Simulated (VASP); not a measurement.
Here is the system:

```xyz
8
Lattice="5.4534 0.0000 0.0000 0.0000 5.4534 0.0000 0.0000 0.0000 5.4515" Properties=species:S:1:pos:R:3 pbc="T T T"
Ga     0.0000     0.0000     5.4515
Ga     2.7267     2.7267     0.0000
P      1.3633     1.3633     1.3612
P      4.0900     4.0900     1.3612
P      4.0900     1.3633     4.0903
P      1.3633     4.0900     4.0903
Al     2.7267     5.4534     2.7257
Al     5.4534     2.7267     2.7257
```

Method: PBEsol GGA, VASP's PBE PAW potentials (set 64) (plane waves; VASP). Run with 400 eV cut-off, 5×5×5 Γ-centred mesh, tetrahedra with Blöchl corrections, potentials Ga_d P Al.

Q: Tabulate the total density of states (states/eV per cell) against energy (eV; zero at the valence-band maximum or, without a gap, the Fermi level).

A: 
| E (eV) | DOS (states/eV) |
|---|---|
| -9.99 | 3.64 |
| -9.78 | 6.76 |
| -9.47 | 5.17 |
| -9.26 | 0.30 |
| -8.95 | 0.00 |
| -8.74 | 0.00 |
| -8.43 | 0.00 |
| -8.22 | 0.00 |
| -8.01 | 0.00 |
| -7.70 | 0.00 |
| -7.49 | 0.00 |
| -7.18 | 0.00 |
| -6.97 | 0.00 |
| -6.66 | 0.00 |
| -6.45 | 0.22 |
| -6.24 | 1.71 |
| -5.93 | 5.06 |
| -5.72 | 5.64 |
| -5.41 | 2.64 |
| -5.20 | 2.97 |
| -5.00 | 2.37 |
| -4.68 | 2.40 |
| -4.48 | 2.00 |
| -4.16 | 1.42 |
| -3.96 | 1.31 |
| -3.64 | 1.97 |
| -3.44 | 3.53 |
| -3.23 | 3.87 |
| -2.92 | 4.76 |
| -2.71 | 4.48 |
| -2.40 | 6.27 |
| -2.19 | 8.20 |
| -1.87 | 4.51 |
| -1.67 | 6.64 |
| -1.46 | 6.94 |
| -1.15 | 4.29 |
| -0.94 | 3.22 |
| -0.63 | 3.64 |
| -0.42 | 1.25 |
| -0.11 | 0.18 |
| 0.10 | 0.00 |
| 0.31 | 0.00 |
| 0.62 | 0.00 |
| 0.83 | 0.00 |
| 1.14 | 0.00 |
| 1.35 | 0.00 |
| 1.56 | 0.20 |
| 1.87 | 0.74 |
Within 2 eV below the valence-band maximum the largest weight inside VASP's projection spheres is P p, then Ga p.

The structure was generated: Al2Ga2P4 was put into an ordered model structure (P-4m2), which need not be its known phase. It was relaxed first.
